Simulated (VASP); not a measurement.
Write the native input for VASP 6.6.1 that does the following.

```
Task                   : relaxation of cell and atoms
Functional             : PBE
Potentials or basis    : VASP PAW PBE potentials, release 64 (Al, B, P)
Cutoff                 : 520 eV
k mesh                 : 3 × 3 × 3
Occupations            : gaussian, width 0.15 eV
Spin                   : no spin polarisation
Further INCAR settings : PREC = Normal; ALGO = Fast; EDIFF = 0.0001; IBRION = 2; EDIFFG = -0.08; NSW = 24; ISIF = 3
```

The structure of AlB3P4 lies in POSCAR:

```
AlB3P4
1.0
   -3.2116895000      3.2116895000      3.2116895000
    3.2116895000     -3.2116895000      3.2116895000
    3.2116895000      3.2116895000     -3.2116895000
Al B P
1 3 4
Direct
    0.0000000000      0.0000000000      0.0000000000
    0.5000000000      0.5000000000      0.0000000000
    0.5000000000      0.0000000000      0.5000000000
    0.0000000000      0.5000000000      0.5000000000
    0.6497041000      0.6497041000      0.6497041000
    0.3502959000      0.0000000000      0.0000000000
    0.0000000000      0.3502959000      0.0000000000
    0.0000000000      0.0000000000      0.3502959000
```

The cell was built by a generator and needn't be a form met in nature.

These files were run (other wordings do the same):

INCAR

```
PREC = Normal
ENCUT = 520
EDIFF = 1E-4
ISMEAR = 0
SIGMA = 0.15
LREAL = False
LASPH = True
NELM = 60
ALGO = Fast
ISIF = 3
LWAVE = False
LCHARG = False
GGA = PE
IBRION = 2
NSW = 24
EDIFFG = -0.08
```

KPOINTS

```
regular mesh
0
Gamma
  3 3 3
```

Potentials or basis: VASP PAW PBE potentials, release 64 (Al, B, P).

Run with:

```sh
$ cat potpaw_PBE.64/Al/POTCAR potpaw_PBE.64/B/POTCAR potpaw_PBE.64/P/POTCAR > POTCAR
$ mpirun -np 4 vasp_std > vasp.out
```

It gave:

| Property | Result |
| --- | --- |
| Relaxed volume | 11.55 Å³/atom |
| Relaxed cell | a = 4.933 Å, b = 4.933 Å, c = 4.933 Å, α = 109.47°, β = 109.47°, γ = 109.47° |
| Space group after relaxing (to 0.05 Å) | I-43m (No. 217) |
| Energy gained by relaxing | 1085.1 meV/atom |
| Ionic steps | 12 |
| Pressure after relaxing | -0.1 GPa |
| Largest force after relaxing | 0.014 eV/Å |
| Band gap on the k mesh | 0.34 eV, indirect (least direct gap 0.71 eV) |

Caveat: the k mesh is coarse (spacing up to 0.46 Å⁻¹), so the values aren't converged; the volume moved by over 15 % at a fixed basis, so the end points are rough; an odd mesh through Γ misses points on the zone boundary, where band edges often lie; the relaxation stopped at a loose force limit of 0.08 eV/Å, so its end isn't a converged minimum.

Run time: 26 s on 4 MPI ranks on Intel(R) Xeon(R) Platinum 8488C (Sapphire Rapids), on a shared host, peak memory 0.13 GiB a rank.
